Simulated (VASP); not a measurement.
```cif
data_AlRu
_chemical_formula_sum 'Al1 Ru1'
_space_group_name_H-M_alt 'Pm-3m'
_space_group_IT_number 221
_space_group_name_Hall '-P 4 2 3'
_cell_length_a 2.98981
_cell_length_b 2.98981
_cell_length_c 2.98981
_cell_angle_alpha 90.000
_cell_angle_beta 90.000
_cell_angle_gamma 90.000
loop_
_atom_site_label
_atom_site_type_symbol
_atom_site_symmetry_multiplicity
_atom_site_Wyckoff_symbol
_atom_site_fract_x
_atom_site_fract_y
_atom_site_fract_z
_atom_site_occupancy
Al1 Al 1 b 0.50000 0.50000 0.50000 1
Ru1 Ru 1 a 0.00000 0.00000 0.00000 1
```

These are optB86b-vdW, VASP's PBE PAW potentials (set 64) (plane waves; VASP 6.6.1) values and carry that method's errors. Run with 520 eV cut-off, 12×12×12 Γ-centred mesh, first-order Methfessel-Paxton smearing of 0.10 eV, potentials Al Ru_pv.

Question: Give the energy at these volumes per atom, relative to the lowest: 12.56, 12.96, 13.37, 13.77, 14.17 Å³.

Answer: 35.3, 8.3, 0.0, 7.6, 28.8 meV/atom. A third-order Birch-Murnaghan fit gives B0 = 212 GPa and B0′ = 4.4.

The compound is RuAl in the CsCl type structure. The cell shown is at the equilibrium volume of this fit.
